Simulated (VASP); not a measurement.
# From an unnamed-code input to VASP: CaTiO3 (strained cubic perovskite)

Unnamed-code input

```yaml
crystal:
  lattice:
    - [3.8520182937, 0.0, 0.0]
    - [0.0, 3.8520182937, 0.0]
    - [0.0, 0.0, 3.697937562]
  atoms:
    - { symbol: Ca, position: [0.0, 0.0, 0.0] }
    - { symbol: Ti, position: [0.5, 0.5, 0.5] }
    - { symbol: O, position: [0.5, 0.5, 0.0] }
    - { symbol: O, position: [0.5, 0.0, 0.5] }
    - { symbol: O, position: [0.0, 0.5, 0.5] }
kpoints:
  mp_grid: { grid: [6, 6, 6] }
  band_path:
    path: [[0.0, 0.0, 0.0], [0.0, 0.5, 0.0], [0.5, 0.5, 0.0], [0.5, 0.5, 0.5]]
    npoints: 1
hamiltonian:
  xc: pbe
scf:
  occupations: { method: fermi_dirac, width: 0.02 }
  n_extra_bands: 5
output:
  forces: true
  stress: true
  eigenvalues: true
```

**Question.** Which VASP files do the same job?

**Answer.** 

INCAR

```
LASPH = .TRUE.
LCHARG = .FALSE.
ENCUT = 520
GGA = PE
NSW = 0
PREC = Accurate
ISIF = 2
NBANDS = 28
LWAVE = .FALSE.
ISMEAR = -1
EDIFF = 1E-7
LREAL = .FALSE.
SIGMA = 0.02
NELM = 120
IBRION = -1
```

KPOINTS

```
KPOINTS created by Atomic Simulation Environment
0
Gamma
6 6 6
0 0 0
```

KPOINTS_OPT

```
special points
4
Reciprocal
0.0000000000 0.0000000000 0.0000000000 1
0.0000000000 0.5000000000 0.0000000000 1
0.5000000000 0.5000000000 0.0000000000 1
0.5000000000 0.5000000000 0.5000000000 1
```

POSCAR

```
Ca Ti O
 1.0000000000000000
     3.8520182937000000    0.0000000000000000    0.0000000000000000
     0.0000000000000000    3.8520182937000000    0.0000000000000000
     0.0000000000000000    0.0000000000000000    3.6979375619999999
 Ca  Ti  O
   1   1   3
Cartesian
  0.0000000000000000  0.0000000000000000  0.0000000000000000
  1.9260091468500000  1.9260091468500000  1.8489687810000000
  1.9260091468500000  1.9260091468500000  0.0000000000000000
  1.9260091468500000  0.0000000000000000  1.8489687810000000
  0.0000000000000000  1.9260091468500000  1.8489687810000000
```

VASP ran with the recommended PBE PAW datasets (40 valence electrons in the cell). Other inputs would serve too.

```json
{"": "gap between bands v and c", "unnamed code": "1.94 eV", "VASP": "1.91 eV"}
{"": "least direct gap", "unnamed code": "2.32 eV", "VASP": "2.30 eV"}
{"": "pressure", "unnamed code": "13.5 GPa", "VASP": "14.1 GPa"}
```

Datasets and cutoffs are each program's own. VASP's cell holds 40 valence electrons and the unnamed code's 40. The unnamed code's stress includes a Pulay correction; VASP's doesn't.

Cost: the PBE single point behind this (5 atoms in its input) took 76 s on one MPI rank of Intel Xeon Platinum 8488C. Command: `mpirun -np 1 vasp_std`. The host was shared, so the time is rough.
